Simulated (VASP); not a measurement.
# SrMg3 (Pm-3m) in VASP: notebook

The runs below take SrMg3 through single point, with PBEsol.

All numbers are computed with VASP 6.6.1; they aren't measurements. Logs are shortened: lines on timing, memory, paths and dates and some standing lists are left out, and cuts for length are marked.

### Step 1. The cell of the first run

The structure is cubic, space group Pm-3m (No. 221). The conventional cell has a = 4.901 Å, b = 4.901 Å, c = 4.901 Å, α = 90.00°, β = 90.00°, γ = 90.00°. Within 4.6 Å of Sr (site symmetry m-3m) lie 12 Mg at 3.47 Å. Mg (site symmetry 4/mmm) has 4 Sr at 3.47 Å and 8 Mg at 3.47 Å within 4.6 Å.

### Step 2. Single point, PBEsol

Contents of INCAR:

```
SYSTEM = SrMg3
PREC     = Accurate       ! precision mode
ENCUT    = 520            ! plane-wave cutoff, eV
EDIFF    = 1E-6           ! SCF threshold, eV
ISMEAR   = 1              ! smearing method
SIGMA    = 0.05           ! smearing width, eV
LREAL    = .False.        ! projectors in reciprocal space
LASPH    = .True.         ! aspherical terms in the spheres
NELM     = 100            ! most SCF steps
ALGO     = Normal         ! electronic algorithm
ISIF     = 2              ! what is computed and relaxed
LWAVE    = .False.        ! write WAVECAR
LCHARG   = .False.        ! write CHGCAR
GGA      = PS             ! functional
NBANDS   = 16             ! bands
```

Contents of KPOINTS:

```
Automatic mesh
0
Gamma
  5 5 5
  0 0 0
```

Contents of POSCAR:

```
SrMg3
1.0
    4.9011608955      0.0000000000      0.0000000000
    0.0000000000      4.9011608955      0.0000000000
    0.0000000000      0.0000000000      4.9011608955
Sr Mg
1 3
Direct
    0.0000000000      0.0000000000      0.0000000000
    0.0000000000      0.5000000000      0.5000000000
    0.5000000000      0.0000000000      0.5000000000
    0.5000000000      0.5000000000      0.0000000000
```

Potentials or basis: VASP PAW PBE potentials, release 64 (Sr_sv, Mg).

On the command line:

```sh
cat potpaw_PBE.64/Sr_sv/POTCAR potpaw_PBE.64/Mg/POTCAR > POTCAR
mpirun -np 1 vasp_std > vasp.out
```

OUTCAR:

```text
SYSTEM = SrMg3
   PREC = Accurate
   ENCUT = 520
   EDIFF = 1E-6
   ISMEAR = 1
   LREAL = .False.
   LASPH = .True.
   NELM = 100
   ISIF = 2
   GGA = PS

 ion  position               nearest neighbor table
   1  0.000  0.000  0.000-   2 3.47   3 3.47   4 3.47   2 3.47   3 3.47   2 3.47   4 3.47   2 3.47
                             3 3.47   4 3.47   3 3.47   4 3.47
   2  0.000  0.500  0.500-   1 3.47   3 3.47   4 3.47   1 3.47   4 3.47   1 3.47   3 3.47   1 3.47
                             3 3.47   4 3.47   4 3.47   3 3.47
   3  0.500  0.000  0.500-   1 3.47   2 3.47   4 3.47   1 3.47   4 3.47   2 3.47   4 3.47   4 3.47
                             1 3.47   2 3.47   1 3.47   2 3.47
   4  0.500  0.500  0.000-   1 3.47   2 3.47   3 3.47   2 3.47   3 3.47   1 3.47   3 3.47   3 3.47
                             1 3.47   2 3.47   2 3.47   1 3.47

  LATTYP: Found a simple cubic cell.
 ALAT       =     4.9011608955

  Lattice vectors:

 A1 = (   4.9011608955,   0.0000000000,   0.0000000000)
 A2 = (   0.0000000000,   4.9011608955,   0.0000000000)
 A3 = (   0.0000000000,   0.0000000000,   4.9011608955)

Analysis of symmetry for initial positions (statically):
=====================================================================
 Subroutine PRICEL returns:
 Original cell was already a primitive cell.

 Routine SETGRP: Setting up the symmetry group for a
 simple cubic supercell.

 Subroutine GETGRP returns: Found 48 space group operations
 (whereof 48 operations were pure point group operations)
 out of a pool of 48 trial point group operations.

The static configuration has the point symmetry O_h .

Analysis of symmetry for dynamics (positions and initial velocities):
=====================================================================
 Subroutine PRICEL returns:
 Original cell was already a primitive cell.

 Routine SETGRP: Setting up the symmetry group for a
 simple cubic supercell.

 Subroutine GETGRP returns: Found 48 space group operations
 (whereof 48 operations were pure point group operations)
 out of a pool of 48 trial point group operations.

The dynamic configuration has the point symmetry O_h .

 Subroutine INISYM returns: Found 48 space group operations
 (whereof 48 operations are pure point group operations),
 and found     1 'primitive' translations

----------------------------------------------------------------------------------------

                                     Primitive cell

  volume of cell :     117.7326

  direct lattice vectors                    reciprocal lattice vectors
     4.901160896  0.000000000  0.000000000     0.204033294  0.000000000  0.000000000
     0.000000000  4.901160896  0.000000000     0.000000000  0.204033294  0.000000000
     0.000000000  0.000000000  4.901160896     0.000000000  0.000000000  0.204033294

  length of vectors
     4.901160896  4.901160896  4.901160896     0.204033294  0.204033294  0.204033294

  position of ions in fractional coordinates (direct lattice)
     0.000000000  0.000000000  0.000000000
     0.000000000  0.500000000  0.500000000
     0.500000000  0.000000000  0.500000000
     0.500000000  0.500000000  0.000000000

  ion indices of the primitive-cell ions
   primitive index   ion index
                 1           1
                 2           2
                 3           3
                 4           4

----------------------------------------------------------------------------------------

 KPOINTS: Automatic mesh

Automatic generation of k-mesh.
 Grid dimensions read from file:
 generate k-points for:    5    5    5

 Generating k-lattice:

  Cartesian coordinates                     Fractional coordinates (reciprocal lattice)
     0.040806659  0.000000000  0.000000000     0.200000000  0.000000000  0.000000000
     0.000000000  0.040806659  0.000000000     0.000000000  0.200000000  0.000000000
     0.000000000  0.000000000  0.040806659     0.000000000  0.000000000  0.200000000

  Length of vectors
     0.040806659  0.040806659  0.040806659

  Shift w.r.t. Gamma in fractional coordinates (k-lattice)
     0.000000000  0.000000000  0.000000000

 Subroutine IBZKPT returns following result:
 ===========================================

 Found     10 irreducible k-points:

 Following reciprocal coordinates:
            Coordinates               Weight
  0.000000  0.000000  0.000000      1.000000
  0.200000  0.000000  0.000000      6.000000
  0.400000  0.000000  0.000000      6.000000
  0.200000  0.200000  0.000000     12.000000
  0.400000  0.200000  0.000000     24.000000
  0.400000  0.400000  0.000000     12.000000
  0.200000  0.200000  0.200000      8.000000
  0.400000  0.200000  0.200000     24.000000
  0.400000  0.400000  0.200000     24.000000
  0.400000  0.400000  0.400000      8.000000
   k-points           NKPTS =     10   k-points in BZ     NKDIM =     10   number of bands    NBANDS=     16
   number of dos      NEDOS =    301   number of ions     NIONS =      4
   total plane-waves  NPLWV =  46656
   dimension x,y,z NGX =    36 NGY =   36 NGZ =   36
   dimension x,y,z NGXF=    72 NGYF=   72 NGZF=   72
   ions per type =               1   3
   NGX,Y,Z   is equivalent  to a cutoff of  12.21, 12.21, 12.21 a.u.
   NGXF,Y,Z  is equivalent  to a cutoff of  24.42, 24.42, 24.42 a.u.
 SYSTEM =  SrMg3
   PREC   = accura    normal or accurate (medium, high low for compatibility)
   ISTART =      0    job   : 0-new  1-cont  2-samecut
   ICHARG =      2    charge: 1-file 2-atom 10-const
   ISPIN  =      1    spin polarized calculation?
   LNONCOLLINEAR =      F non collinear calculations
   LSORBIT =      F    spin-orbit coupling
   LASPH  =      T    aspherical Exc in radial PAW
   ENCUT  =  520.0 eV  38.22 Ry    6.18 a.u.   9.11  9.11  9.11*2*pi/ulx,y,z
   NELM   =    100;   NELMIN=  2; NELMDL= -5     # of ELM steps
   EDIFF  = 0.1E-05   stopping-criterion for ELM
   LREAL  =      F    real-space projection
   EDIFFG = 0.1E-04   stopping-criterion for IOM
   NSW    =      0    number of steps for IOM
   IBRION =     -1    ionic relax: 0-MD 1-quasi-New 2-CG
   NFREE  =      0    steps in history (QN), initial steepest desc. (CG)
   ISIF   =      2    stress and relaxation
   ISYM   =      2    0-nonsym 1-usesym 2-fastsym
   POTIM  = 0.5000    time-step for ionic-motion
   TEBEG  =    0.0;   TEEND  =   0.0 temperature during run
   PSTRESS=    0.0 pullay stress
   NELECT =      16.0000    total number of electrons
   NUPDOWN=      -1.0000    fix difference up-down
   EMIN   =  10.00;   EMAX   =-10.00  energy-range for DOS
   EFERMI =   0.00;   METHOD = LEGACY
   ISMEAR =     1;   SIGMA  =   0.05  broadening in eV -4-tet -1-fermi 0-gaus
   EFERMI_NEDOS =   21; number of points for ismear=-14 and -15
   IALGO  =     38    algorithm
   IMIX   =      4    mixing-type and parameters
     AMIX     =   0.40;   BMIX     =  1.00
     AMIX_MAG =   1.60;   BMIX_MAG =  1.00
  volume/ion in A,a.u.               =      29.43       198.62
  Fermi-wavevector in a.u.,A,eV,Ry     =   0.841684  1.590553  9.638808  0.708432
  Thomas-Fermi vector in A             =   1.956269
   LORBIT       =      0    0 simple, 1 ext, 2 COOP (PROOUT), +10 PAW based schemes
   GGA     = PS    functional components
   LHFCALC =     F    Hartree Fock is set to
   AEXX    =    0.0000 exact exchange contribution
   IVDW    =     0    specifies the selected vdW correction
   LEPSILON=     F    determine dielectric tensor
   LRPA    =     F    only Hartree local field effects (RPA)
 non-spin polarized calculation
 Methfessel and Paxton  Order N= 1 SIGMA  =   0.05
  energy-cutoff  :      520.00
  volume of cell :      117.73
 maximum number of plane-waves:      3191
   NGX = 19   NGY = 19   NGZ = 19

 number of electron      16.0000000 magnetization

 Free energy of the ion-electron system (eV)
  ---------------------------------------------------
  ext. energy  EPLUGINS =         0.00000000
  ---------------------------------------------------
  free energy    TOTEN  =        -6.92444892 eV

  energy without entropy =       -6.92360657  energy(sigma->0) =       -6.92416813

 E-fermi :   2.0681     XC(G=0):  -8.2729

 val. band max:        1.9887265262   @ k =   0.4000   0.4000   0.4000
 cond. band min:       2.0828470000   @ k =   0.4000   0.2000   0.0000
 fundamental gap:      0.0941204738
 Fermi energy:         2.0681185983

 k-point     1 :       0.0000    0.0000    0.0000
  band No.  band energies     occupation
      1     -33.4565      2.00000
      2     -15.5352      2.00000
      3     -15.5352      2.00000
      4     -15.5352      2.00000
      5      -3.5738      2.00000
      6       1.4590      2.00000
[... 8 lines left out ...]
     15       7.3125      0.00000
     16       7.3125      0.00000

 k-point     2 :       0.2000    0.0000    0.0000
  band No.  band energies     occupation
      1     -33.4562      2.00000
      2     -15.5482      2.00000
      3     -15.5342      2.00000
      4     -15.5342      2.00000
      5      -3.2942      2.00000
      6       0.3296      2.00000
[... 8 lines left out ...]
     15       5.6953      0.00000
     16       8.0365      0.00000

 k-point     3 :       0.4000    0.0000    0.0000
  band No.  band energies     occupation
      1     -33.4558      2.00000
      2     -15.5692      2.00000
      3     -15.5325      2.00000
      4     -15.5325      2.00000
      5      -2.4917      2.00000
      6      -1.2182      2.00000
[... 8 lines left out ...]
     15       6.0088      0.00000
     16       7.2774      0.00000

 k-point     4 :       0.2000    0.2000    0.0000
  band No.  band energies     occupation
      1     -33.4560      2.00000
      2     -15.5475      2.00000
      3     -15.5464      2.00000
      4     -15.5332      2.00000
      5      -3.0222      2.00000
      6       0.4670      2.00000
[... 8 lines left out ...]
     15       6.6640      0.00000
     16       6.7287      0.00000

 k-point     5 :       0.4000    0.2000    0.0000
  band No.  band energies     occupation
      1     -33.4555      2.00000
      2     -15.5674      2.00000
      3     -15.5448      2.00000
      4     -15.5315      2.00000
      5      -2.2463      2.00000
      6      -0.9784      2.00000
[... 8 lines left out ...]
     15       6.1442      0.00000
     16       6.4148      0.00000

 k-point     6 :       0.4000    0.4000    0.0000
  band No.  band energies     occupation
      1     -33.4550      2.00000
      2     -15.5649      2.00000
      3     -15.5645      2.00000
      4     -15.5299      2.00000
      5      -1.5781      2.00000
      6      -0.3871      2.00000
[... 8 lines left out ...]
     15       6.6300      0.00000
     16       6.6399      0.00000

 k-point     7 :       0.2000    0.2000    0.2000
  band No.  band energies     occupation
      1     -33.4557      2.00000
      2     -15.5467      2.00000
      3     -15.5451      2.00000
      4     -15.5451      2.00000
      5      -2.7579      2.00000
      6       0.6226      2.00000
[... 8 lines left out ...]
     15       7.0275      0.00000
     16       7.0275      0.00000

 k-point     8 :       0.4000    0.2000    0.2000
  band No.  band energies     occupation
      1     -33.4552      2.00000
      2     -15.5658      2.00000
      3     -15.5441      2.00000
      4     -15.5431      2.00000
      5      -2.0091      2.00000
      6      -0.7437      2.00000
[... 8 lines left out ...]
     15       6.2944      0.00000
     16       6.8722      0.00000

 k-point     9 :       0.4000    0.4000    0.2000
  band No.  band energies     occupation
      1     -33.4548      2.00000
      2     -15.5632      2.00000
      3     -15.5628      2.00000
      4     -15.5416      2.00000
      5      -1.3586      2.00000
      6      -0.1387      2.00000
[... 8 lines left out ...]
     15       6.9061      0.00000
     16       7.1622      0.00000

 k-point    10 :       0.4000    0.4000    0.4000
  band No.  band energies     occupation
      1     -33.4544      2.00000
      2     -15.5607      2.00000
      3     -15.5602      2.00000
      4     -15.5602      2.00000
      5      -0.7501      2.00000
      6       0.1655      2.00000
[... 8 lines left out ...]
     15       7.8362      0.00000
     16       7.8392      0.00000

------------------------ aborting loop because EDIFF is reached ----------------------------------------

  FORCE on cell =-STRESS in cart. coord.  units (eV):
  Direction    XX          YY          ZZ          XY          YZ          ZX
  --------------------------------------------------------------------------------------
  -------------------------------------------------------------------------------------
  Total       -0.0119437     -0.0119437     -0.0119437      0.0000000      0.0000000      0.0000000
  in kB       -0.1625371     -0.1625371     -0.1625371      0.0000000      0.0000000      0.0000000
  external PRESSURE =      -0.1625371 kB  Pullay stress =       0.0000000 kB

 VOLUME and BASIS-vectors are now :
 -----------------------------------------------------------------------------
  energy-cutoff  :      520.00
  volume of cell :      117.73
      direct lattice vectors                 reciprocal lattice vectors
     4.901160896  0.000000000  0.000000000     0.204033294  0.000000000  0.000000000
     0.000000000  4.901160896  0.000000000     0.000000000  0.204033294  0.000000000
     0.000000000  0.000000000  4.901160896     0.000000000  0.000000000  0.204033294

 POSITION                                       TOTAL-FORCE (eV/Angst)
 -----------------------------------------------------------------------------------
      0.00000      0.00000      0.00000         0.000000      0.000000      0.000000
      0.00000      2.45058      2.45058         0.000000      0.000000      0.000000
      2.45058      0.00000      2.45058         0.000000      0.000000      0.000000
      2.45058      2.45058      0.00000         0.000000      0.000000      0.000000
 -----------------------------------------------------------------------------------
    total drift:                               -0.000000     -0.000000     -0.000000

  FREE ENERGIE OF THE ION-ELECTRON SYSTEM (eV)
  ---------------------------------------------------
  free  energy   TOTEN  =        -6.9244489187 eV

  energy  without entropy=       -6.9236065657  energy(sigma->0) =       -6.92416813
```

Wall time 18 s (1 thread of AMD EPYC 9R45 (Zen 5), shared host); peak memory 0.18 GiB.

What came out:

| Quantity | Value |
| --- | --- |
| Free energy | -6.9244 eV |
| Pressure | 0.0 GPa |
| Band gap on the k mesh | zero (band 8 reaches 2.51 eV, above the bottom of band 9 at 1.75 eV) |

Caveat: the PAW data sets were made with another functional, which shifts forces and pressure a little.

### Step 3. Single point, PBEsol

This run uses another cell than the first one, of 28.84 Å³/atom, 0.980 times its volume.

Contents of INCAR:

```
PREC = Accurate
ENCUT = 520
EDIFF = 1E-6
ISMEAR = 1
SIGMA = 0.05
LREAL = F
LASPH = T
NELM = 60
ALGO = Normal
ISIF = 2
LWAVE = F
LCHARG = F
GGA = PS
NBANDS = 16
```

Contents of KPOINTS:

```
regular mesh
0
Gamma
  5 5 5
```

Contents of POSCAR:

```
SrMg3
1.0
    4.8682662071      0.0000000000      0.0000000000
    0.0000000000      4.8682662071      0.0000000000
    0.0000000000      0.0000000000      4.8682662071
Sr Mg
1 3
Direct
    0.0000000000      0.0000000000      0.0000000000
    0.0000000000      0.5000000000      0.5000000000
    0.5000000000      0.0000000000      0.5000000000
    0.5000000000      0.5000000000      0.0000000000
```

Potentials or basis: VASP PAW PBE potentials, release 64 (Sr_sv, Mg).

On the command line:

```sh
cat potpaw_PBE.64/Sr_sv/POTCAR potpaw_PBE.64/Mg/POTCAR > POTCAR
mpirun -np 1 vasp_std > vasp.out
```

OUTCAR:

```text
PREC = Accurate
   ENCUT = 520
   EDIFF = 1E-6
   ISMEAR = 1
   LREAL = F
   LASPH = T
   NELM = 60
   ISIF = 2
   GGA = PS

 ion  position               nearest neighbor table
   1  0.000  0.000  0.000-   2 3.44   3 3.44   4 3.44   2 3.44   3 3.44   2 3.44   4 3.44   2 3.44
                             3 3.44   4 3.44   3 3.44   4 3.44
   2  0.000  0.500  0.500-   1 3.44   3 3.44   4 3.44   1 3.44   4 3.44   1 3.44   3 3.44   1 3.44
                             3 3.44   4 3.44   4 3.44   3 3.44
   3  0.500  0.000  0.500-   1 3.44   2 3.44   4 3.44   1 3.44   4 3.44   2 3.44   4 3.44   4 3.44
                             1 3.44   2 3.44   1 3.44   2 3.44
   4  0.500  0.500  0.000-   1 3.44   2 3.44   3 3.44   2 3.44   3 3.44   1 3.44   3 3.44   3 3.44
                             1 3.44   2 3.44   2 3.44   1 3.44

  LATTYP: Found a simple cubic cell.
 ALAT       =     4.8682662071

  Lattice vectors:

 A1 = (   4.8682662071,   0.0000000000,   0.0000000000)
 A2 = (   0.0000000000,   4.8682662071,   0.0000000000)
 A3 = (   0.0000000000,   0.0000000000,   4.8682662071)

Analysis of symmetry for initial positions (statically):
=====================================================================
 Subroutine PRICEL returns:
[... 166 lines left out ...]

 k-point     1 :       0.0000    0.0000    0.0000
  band No.  band energies     occupation
      1     -33.3223      2.00000
      2     -15.4082      2.00000
      3     -15.4082      2.00000
      4     -15.4082      2.00000
      5      -3.5464      2.00000
      6       1.5357      2.00000
[... 167 lines left out ...]
      3     -15.4355      2.00000
      4     -15.4355      2.00000
      5      -0.6879      2.00000
      6       0.2422      2.00000
[... 8 lines left out ...]
     15       8.0150      0.00000
     16       8.0225      0.00000

------------------------ aborting loop because EDIFF is reached ----------------------------------------

  FORCE on cell =-STRESS in cart. coord.  units (eV):
  Direction    XX          YY          ZZ          XY          YZ          ZX
  --------------------------------------------------------------------------------------
  -------------------------------------------------------------------------------------
  Total        0.3973201      0.3973201      0.3973201     -0.0000000      0.0000000      0.0000000
  in kB        5.5173203      5.5173203      5.5173203     -0.0000000      0.0000000      0.0000000
  external PRESSURE =       5.5173203 kB  Pullay stress =       0.0000000 kB

 VOLUME and BASIS-vectors are now :
 -----------------------------------------------------------------------------
  energy-cutoff  :      520.00
  volume of cell :      115.38
      direct lattice vectors                 reciprocal lattice vectors
     4.868266207  0.000000000  0.000000000     0.205411939  0.000000000  0.000000000
     0.000000000  4.868266207  0.000000000     0.000000000  0.205411939  0.000000000
     0.000000000  0.000000000  4.868266207     0.000000000  0.000000000  0.205411939

 POSITION                                       TOTAL-FORCE (eV/Angst)
 -----------------------------------------------------------------------------------
      0.00000      0.00000      0.00000         0.000000      0.000000      0.000000
      0.00000      2.43413      2.43413         0.000000      0.000000      0.000000
      2.43413      0.00000      2.43413         0.000000      0.000000      0.000000
      2.43413      2.43413      0.00000         0.000000      0.000000      0.000000
 -----------------------------------------------------------------------------------
    total drift:                               -0.000000     -0.000000     -0.000000

  FREE ENERGIE OF THE ION-ELECTRON SYSTEM (eV)
  ---------------------------------------------------
  free  energy   TOTEN  =        -6.9204726287 eV

  energy  without entropy=       -6.9201256907  energy(sigma->0) =       -6.92035698
```

Wall time 16 s (1 thread of AMD EPYC 9R45 (Zen 5), shared host); peak memory 0.17 GiB.

Results:

* Free energy: -6.9205 eV
* Pressure: 0.6 GPa
* Band gap on the k mesh: zero (band 8 reaches 2.62 eV, above the bottom of band 9 at 1.85 eV)

Caveat: the PAW data sets were made with another functional, which shifts forces and pressure a little.

(Continued in part 2 of 2.)
